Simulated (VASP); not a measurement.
Level of theory: PBE GGA, VASP's PBE PAW potentials (set 64) (plane waves; VASP).

The input files of a VASP run:

File POSCAR:
```
C(110) slab
1.0
  3.5732455379   0.0000000000   0.0000000000
  0.0000000000   2.5266662624   0.0000000000
  0.0000000000   0.0000000000  30.1862603991
C
24
direct
  0.1552731469   0.0000000000   0.7250467733
  0.3447268531   0.5000000000   0.7250467733
  0.6341893912   0.5000000000   0.6900732003
  0.8658106088   0.0000000000   0.6900732003
  0.1261092553   0.0000000000   0.6469649878
  0.3738907447   0.5000000000   0.6469649878
  0.6250846394   0.5000000000   0.6051918254
  0.8749153606   0.0000000000   0.6051918254
  0.1249733759   0.0000000000   0.5631381170
  0.3750266241   0.5000000000   0.5631381170
  0.6247860998   0.5000000000   0.5210848929
  0.8752139002   0.0000000000   0.5210848929
  0.1247860998   1.0000000000   0.4789151071
  0.3752139002   0.5000000000   0.4789151071
  0.6249733759   0.5000000000   0.4368618830
  0.8750266241   0.0000000000   0.4368618830
  0.1250846394   0.0000000000   0.3948081746
  0.3749153606   0.5000000000   0.3948081746
  0.6261092553   0.5000000000   0.3530350122
  0.8738907447   0.0000000000   0.3530350122
  0.1341893912   0.0000000000   0.3099267997
  0.3658106088   0.5000000000   0.3099267997
  0.6552731469   0.5000000000   0.2749532267
  0.8447268531   0.0000000000   0.2749532267
```

INCAR:
```
SYSTEM=C(110) slab
PREC=Normal; ENCUT=450; LREAL=Auto
LASPH=.TRUE.
EDIFF=1E-5; NELM=100; NELMIN=4
ALGO=Normal
ISMEAR=1; SIGMA=0.1
GGA=PE
IBRION=2; NSW=120; ISIF=2
EDIFFG=-0.03
LWAVE=.TRUE.; LCHARG=.FALSE.
DIPOL=0.5 0.5 0.5
LDIPOL=.TRUE.; IDIPOL=3
```

**KPOINTS**
```
Automatic mesh
0
Gamma
8 11 1
0 0 0
```

POTCAR, in this order: C (PBE.64 set). Program: vasp_std.

Problem. What will the output report for the number of irreducible k-points (NKPTS), largest plane-wave count, number of space-group operations, FFT grid (NGX, NGY, NGZ)?

Solution. 
- number of irreducible k-points (NKPTS) = 30
- largest plane-wave count = 5969
- number of space-group operations = 8
- FFT grid (NGX, NGY, NGZ) = 20 × 14 × 160

The cell is a thin slab with vacuum, built from C (diamond): (110) face.
